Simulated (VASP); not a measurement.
Output of a VASP run:

### OUTCAR
```
 ion  position               nearest neighbor table
   1  0.000  0.000  0.000-   2 2.98   2 2.98   2 2.98   2 2.98   2 2.98   2 2.98
   2  0.500  0.500  0.500-   1 2.98   1 2.98   1 2.98   1 2.98   1 2.98   1 2.98
  LATTYP: Found a face centered cubic cell.
 ALAT       =     5.9700000000
 Subroutine PRICEL returns:
 Original cell was already a primitive cell.
 Subroutine GETGRP returns: Found 48 space group operations
The static configuration has the point symmetry O_h .
The dynamic configuration has the point symmetry O_h .
 Subroutine INISYM returns: Found 48 space group operations
 Subroutine IBZKPT returns following result:
 Found     20 irreducible k-points:

 Following reciprocal coordinates:
            Coordinates               Weight
  0.000000  0.000000  0.000000      1.000000
  0.142857  0.000000  0.000000      8.000000
  0.285714  0.000000  0.000000      8.000000
  0.428571  0.000000  0.000000      8.000000
  0.142857  0.142857  0.000000      6.000000
  0.285714  0.142857  0.000000     24.000000
  0.428571  0.142857  0.000000     24.000000
 -0.428571  0.142857  0.000000     24.000000
 -0.285714  0.142857  0.000000     24.000000
 -0.142857  0.142857  0.000000     12.000000
  0.285714  0.285714  0.000000      6.000000
  0.428571  0.285714  0.000000     24.000000
 -0.428571  0.285714  0.000000     24.000000
 -0.285714  0.285714  0.000000     12.000000
  0.428571  0.428571  0.000000      6.000000
 -0.428571  0.428571  0.000000     12.000000
  0.428571  0.285714  0.142857     24.000000
 -0.428571  0.285714  0.142857     48.000000
 -0.428571  0.428571  0.142857     24.000000
 -0.285714  0.428571  0.142857     24.000000
   k-points           NKPTS =     20   k-points in BZ     NKDIM =     20   number of bands    NBANDS=     11
   number of dos      NEDOS =    301   number of ions     NIONS =      2
   total plane-waves  NPLWV =  32768
   dimension x,y,z NGX =    32 NGY =   32 NGZ =   32
   dimension x,y,z NGXF=    64 NGYF=   64 NGZF=   64
   ions per type =               1   1
   PREC   = accura    normal or accurate (medium, high low for compatibility)
   ISTART =      0    job   : 0-new  1-cont  2-samecut
   ICHARG =      2    charge: 1-file 2-atom 10-const
   ISPIN  =      1    spin polarized calculation?
   LNONCOLLINEAR =      F non collinear calculations
   LSORBIT =      F    spin-orbit coupling
   INIWAV =      1    electr: 0-lowe 1-rand  2-diag
   ENCUT  =  520.0 eV  38.22 Ry    6.18 a.u.   7.85  7.85  7.85*2*pi/ulx,y,z
   NELM   =    100;   NELMIN=  2; NELMDL= -5     # of ELM steps
   EDIFF  = 0.1E-05   stopping-criterion for ELM
   LREAL  =      F    real-space projection
   NLSPLINE    = F    spline interpolate recip. space projectors
   LMAXMIX     =    6 max onsite mixed and CHGCAR
   VOSKOWN=      0    Vosko Wilk Nusair interpolation
   EDIFFG = -.1E-01   stopping-criterion for IOM
   NSW    =     60    number of steps for IOM
   NBLOCK =      1;   KBLOCK =     60    inner block; outer block
   IBRION =      2    ionic relax: 0-MD 1-quasi-New 2-CG
   NFREE  =      1    steps in history (QN), initial steepest desc. (CG)
   ISIF   =      3    stress and relaxation
   ISYM   =      2    0-nonsym 1-usesym 2-fastsym
   TEIN   =    0.0    initial temperature
   TEBEG  =    0.0;   TEEND  =   0.0 temperature during run
   SMASS  =  -3.00    Nose mass-parameter (am)
   PSTRESS=    0.0 pullay stress
   NELECT =      14.0000    total number of electrons
   EFERMI =   0.00;   METHOD = LEGACY
   ISMEAR =     0;   SIGMA  =   0.05  broadening in eV -4-tet -1-fermi 0-gaus
   IALGO  =     38    algorithm
   LDIAG  =      T    sub-space diagonalisation (order eigenvalues)
   IMIX   =      4    mixing-type and parameters
     AMIX     =   0.40;   BMIX     =  1.00
     AMIX_MAG =   1.60;   BMIX_MAG =  1.00
     AMIN     =   0.10
   GGA     = RE    functional components
   VOSKOWN =     0    Vosko Wilk Nusair interpolation
   LHFCALC =     F    Hartree Fock is set to
   LHFONE  =     F    Hartree Fock one center treatment
...
```

**OSZICAR**
```
       N       E                     dE             d eps       ncg     rms          rms(c)
DAV:   1     0.740668782999E+02    0.74067E+02   -0.59613E+03   456   0.111E+03
DAV:   2    -0.371807811970E+01   -0.77785E+02   -0.73382E+02   658   0.297E+02
DAV:   3    -0.102220487822E+02   -0.65040E+01   -0.63037E+01   735   0.663E+01
DAV:   4    -0.103349350511E+02   -0.11289E+00   -0.11274E+00   706   0.745E+00
DAV:   5    -0.103361279390E+02   -0.11929E-02   -0.11922E-02   725   0.764E-01    0.124E+01
DAV:   6    -0.100267160028E+02    0.30941E+00   -0.93138E-01   696   0.568E+00    0.887E+00
DAV:   7    -0.100502079719E+02   -0.23492E-01   -0.18628E-01   760   0.292E+00    0.322E+00
DAV:   8    -0.100586834420E+02   -0.84755E-02   -0.23308E-02   567   0.109E+00    0.132E-01
DAV:   9    -0.100596350697E+02   -0.95163E-03   -0.16905E-03   660   0.383E-01    0.165E-01
DAV:  10    -0.100603062208E+02   -0.67115E-03   -0.13974E-03   547   0.244E-01    0.970E-02
DAV:  11    -0.100602830367E+02    0.23184E-04   -0.24674E-04   642   0.109E-01    0.126E-02
DAV:  12    -0.100602853404E+02   -0.23037E-05   -0.10350E-05   614   0.281E-02    0.729E-03
DAV:  13    -0.100602857299E+02   -0.38950E-06   -0.10310E-06   653   0.859E-03
   1 F= -.10060286E+02 E0= -.10060286E+02  d E =-.100603E+02
       N       E                     dE             d eps       ncg     rms          rms(c)
DAV:   1    -0.100882777992E+02   -0.27992E-01   -0.51383E-01   625   0.687E+00    0.133E+00
DAV:   2    -0.100683184424E+02    0.19959E-01   -0.33716E-02   615   0.114E+00    0.516E-01
DAV:   3    -0.100635012468E+02    0.48172E-02   -0.10402E-02   682   0.819E-01    0.307E-01
DAV:   4    -0.100631123696E+02    0.38888E-03   -0.59046E-04   711   0.289E-01    0.206E-01
DAV:   5    -0.100630108955E+02    0.10147E-03   -0.39968E-04   697   0.224E-01    0.681E-02
DAV:   6    -0.100630104751E+02    0.42038E-06   -0.34078E-05   681   0.383E-02    0.476E-03
DAV:   7    -0.100630108521E+02   -0.37700E-06   -0.50194E-07   346   0.727E-03
   2 F= -.10063011E+02 E0= -.10063011E+02  d E =-.272512E-02
       N       E                     dE             d eps       ncg     rms          rms(c)
DAV:   1    -0.100639384103E+02   -0.92794E-03   -0.15934E-02   643   0.121E+00    0.229E-01
DAV:   2    -0.100633244653E+02    0.61394E-03   -0.10454E-03   623   0.204E-01    0.920E-02
DAV:   3    -0.100631729483E+02    0.15152E-03   -0.32768E-04   682   0.146E-01    0.518E-02
DAV:   4    -0.100631574149E+02    0.15533E-04   -0.19190E-05   711   0.518E-02    0.348E-02
DAV:   5    -0.100631514536E+02    0.59612E-05   -0.11915E-05   694   0.382E-02    0.123E-02
DAV:   6    -0.100631504399E+02    0.10138E-05   -0.99099E-07   307   0.680E-03    0.683E-04
DAV:   7    -0.100631503657E+02    0.74211E-07   -0.78897E-08   301   0.425E-03
   3 F= -.10063150E+02 E0= -.10063150E+02  d E =-.286464E-02
```

OUTCAR:
```
------------------------ aborting loop because EDIFF is reached ----------------------------------------
  FORCE on cell =-STRESS in cart. coord.  units (eV):
  Direction    XX          YY          ZZ          XY          YZ          ZX
  --------------------------------------------------------------------------------------
  Total        0.0019371      0.0019371      0.0019371     -0.0000000      0.0000000      0.0000000
  in kB        0.0594293      0.0594293      0.0594293     -0.0000000      0.0000000      0.0000000
  external PRESSURE =       0.0594293 kB  Pullay stress =       0.0000000 kB
  volume of cell :       52.22
      direct lattice vectors                 reciprocal lattice vectors
     0.000000000  2.966745262  2.966745262    -0.168534861  0.168534861  0.168534861
     2.966745262 -0.000000000  2.966745262     0.168534861 -0.168534861  0.168534861
     2.966745262  2.966745262  0.000000000     0.168534861  0.168534861 -0.168534861
  FREE ENERGIE OF THE ION-ELECTRON SYSTEM (eV)
  ---------------------------------------------------
  free  energy   TOTEN  =       -10.0631503657 eV

  energy  without entropy=      -10.0631503657  energy(sigma->0) =      -10.06315037

 reached required accuracy - stopping structural energy minimisation
```
(Selected blocks of OUTCAR.)

### POSCAR
```
EuS
1
    0.0000000000     2.9850000000     2.9850000000
    2.9850000000     0.0000000000     2.9850000000
    2.9850000000     2.9850000000     0.0000000000
Eu S
1 1
Direct
  0.0000000000   0.0000000000   0.0000000000
  0.5000000000   0.5000000000   0.5000000000
```

Task: Reconstruct the remaining input files.

Result: One answer among several that fit: the input of the run itself, revPBE GGA, plane waves, VASP's PBE PAW potentials (set 64).

File KPOINTS:
```
Automatic mesh
0
Gamma
7 7 7
0 0 0
```

**INCAR**
```
! general
SYSTEM   =  EuS
PREC     =  Accurate
ENCUT    =  520
LREAL    =  .FALSE.
LASPH    =  .TRUE.

! electronic loop
EDIFF    =  1E-6
NELM     =  100
ALGO     =  Normal
LMAXMIX  =  6

! smearing
ISMEAR   =  0
SIGMA    =  0.05

! functional
GGA      =  RE

! ions
IBRION   =  2
NSW      =  60
ISIF     =  3
EDIFFG   =  -0.01

! output
LWAVE    =  .FALSE.
LCHARG   =  .FALSE.
```

POTCAR, in this order: Eu_2 S (PBE.64 set). Program: vasp_std.

The 4f electrons are frozen in the core of the lanthanide potential, so 4f levels, which can set the real gap, and their magnetism are missing.

The compound is EuS in the rock salt structure. This run relaxes it. Symmetry was kept, so distortions that lower it aren't found.
